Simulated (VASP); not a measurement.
Si (diamond): the PBEsol mean ε∞ (DFPT) against the volume, with the cell scaled uniformly; PBEsol's own equilibrium is at 20.075 Å³/atom. VASP (PAW), 400 eV cut-off, 14×14×14 Γ-centred mesh, Gaussian smearing of 0.010 eV, potentials Si.  Fit the value as a straight line in ln V.

```
V (Å³/atom)  PBEsol mean ε∞ (DFPT)
-----------  ---------------------
17.666                       13.26
18.268                       13.23
18.871                       13.24
19.473                       13.29
20.075                       13.39
20.678                       13.53
```

Task: Fit the rows as the text says and predict the value at 21.28.

Result: The slope against ln V is 1.68. The line misses the rows by up to 0.08 and gives 13.50 at 21.28. The run gave 13.72, +0.22 from the line. The rows themselves curve, with their lowest value at 18.268 Å³/atom, so a straight line in ln V is the wrong form already within them, and it falls short beyond them.

Left out are failed runs and those whose mesh is unfit for this quantity.

The compound is Si in the diamond structure.
